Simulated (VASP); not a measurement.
A 62-atom supercell of CdTe (zinc blende) holds Cd vacancy with a neighbouring Te vacancy in charge state +0. It is relaxed twice, with the total moment held at 0 and at 2 μB. Method: PBE GGA, VASP's PBE PAW potentials (set 64) (plane waves; VASP). Settings: PREC = Normal, LREAL = Auto, ISYM = 0, EDIFF = 1E-5, 400 eV cut-off, 1×1×1 Γ-centred mesh, Gaussian smearing of 0.050 eV, potentials Cd Te.

The supercell is sampled at Γ alone, which is coarse: total energies, pressure and levels can be off, energies of defects by several tenths of an eV.

### Question
Which spin state lies lower, and by how much?

### Answer
The state with 0 μB lies lower, by 0.58 eV.

The cell is a supercell with a defect, built from CdTe (zinc blende).
